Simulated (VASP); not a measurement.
These are PBEsol GGA, VASP's PBE PAW potentials (set 64) (plane waves; VASP 6.6.1) values and carry that method's errors.

VASP input:

INCAR:
```
SYSTEM = Al3Sc
PREC = Accurate
ENCUT = 400
EDIFF = 1E-7
NELM = 100
ALGO = Normal
LREAL = .FALSE.
LASPH = .TRUE.
ISMEAR = 0
SIGMA = 0.05
GGA = PS
LMAXMIX = 4
LWAVE = .FALSE.
LCHARG = .FALSE.
LORBIT = 11
ICHARG = 11
```

**POSCAR**
```
Al3Sc
1
    4.0727836776     0.0000000000     0.0000000000
    0.0000000000     4.0727836776     0.0000000000
    0.0000000000     0.0000000000     4.0727836776
Sc Al
1 3
Direct
  0.0000000000   0.0000000000   0.0000000000
  0.0000000000   0.5000000000   0.5000000000
  0.5000000000   0.0000000000   0.5000000000
  0.5000000000   0.5000000000   0.0000000000
```

KPOINTS:
```
k-points along high-symmetry lines
15
Line-mode
Reciprocal
  0.000000   0.000000   0.000000 ! GAMMA
  0.000000   0.500000   0.000000 ! X

  0.000000   0.500000   0.000000 ! X
  0.500000   0.500000   0.000000 ! M

  0.500000   0.500000   0.000000 ! M
  0.000000   0.000000   0.000000 ! GAMMA

  0.000000   0.000000   0.000000 ! GAMMA
  0.500000   0.500000   0.500000 ! R

  0.500000   0.500000   0.500000 ! R
  0.000000   0.500000   0.000000 ! X

  0.500000   0.500000   0.500000 ! R
  0.500000   0.500000   0.000000 ! M
```

POTCAR, in this order: Sc_sv Al (PBE.64 set). Program: vasp_std. Read from the step before: CHGCAR.

What VASP printed:

File OSZICAR:
```
       N       E                     dE             d eps       ncg     rms          rms(c)
DAV:   1     0.931981306037E+02    0.93198E+02   -0.74927E+03  2608   0.106E+03
DAV:   2    -0.141630479627E+02   -0.10736E+03   -0.10562E+03  2550   0.325E+02
DAV:   3    -0.208589776598E+02   -0.66959E+01   -0.62696E+01  3870   0.643E+01
DAV:   4    -0.209927114821E+02   -0.13373E+00   -0.13338E+00  3360   0.952E+00
DAV:   5    -0.209963135368E+02   -0.36021E-02   -0.36013E-02  3622   0.162E+00
DAV:   6    -0.209963981892E+02   -0.84652E-04   -0.84651E-04  3512   0.267E-01
DAV:   7    -0.209963998179E+02   -0.16288E-05   -0.16282E-05  3712   0.372E-02
DAV:   8    -0.209963998449E+02   -0.26937E-07   -0.27665E-07  2618   0.498E-03
   1 F= -.20996400E+02 E0= -.20995832E+02  d E =-.113644E-02
```

**OUTCAR**
```
 val. band max:        7.1099821343   @ k =   0.2857   0.5000   0.0000

 cond. band min:       7.1468072590   @ k =   0.3214   0.3214   0.0000



 k-point     1 :       0.0000    0.0000    0.0000
  band No.  band energies     occupation
      1     -41.3976      2.00000
      2     -20.2027      2.00000
      3     -20.2027      2.00000
      4     -20.2027      2.00000
      5      -2.7787      2.00000
      6       4.6641      2.00000
      7       4.6641      2.00000
      8       5.4939      2.00000
      9       5.4939      2.00000
     10       5.4939      2.00000
     11       8.5203      0.00000
     12       8.6087      0.00000
     13       8.6087      0.00000
     14       8.6087      0.00000

 k-point     2 :       0.0000    0.0357    0.0000
  band No.  band energies     occupation
      1     -41.3975      2.00000
      2     -20.2031      2.00000
      3     -20.2026      2.00000
      4     -20.2026      2.00000
      5      -2.7668      2.00000
      6       4.5172      2.00000
      7       4.6734      2.00000
      8       5.4952      2.00000
      9       5.4952      2.00000
     10       5.6053      2.00000
     11       8.5745      0.00000
     12       8.6012      0.00000
     13       8.6012      0.00000
     14       8.6125      0.00000

 k-point     3 :       0.0000    0.0714    0.0000
  band No.  band energies     occupation
      1     -41.3974      2.00000
      2     -20.2044      2.00000
      3     -20.2025      2.00000
      4     -20.2025      2.00000
      5      -2.7311      2.00000
      6       4.1976      2.00000
      7       4.7011      2.00000
      8       5.4991      2.00000
      9       5.4991      2.00000
     10       5.8236      2.00000
     11       8.5800      0.00000
     12       8.5800      0.00000
     13       8.6240      0.00000
     14       8.7298      0.00000

 k-point     4 :       0.0000    0.1071    0.0000
  band No.  band energies     occupation
      1     -41.3974      2.00000
...
```

The density is held fixed in this step, so its total energy and stress have no physical meaning.

The compound is Al3Sc in the L1_2 structure. It was relaxed first. It is a metal: band 10 crosses the Fermi level, so the "val. band max" and "cond. band min" lines only give the highest filled and lowest empty levels on this path, not the edges of a gap. The occupations, too, come from the k-points of the path alone.
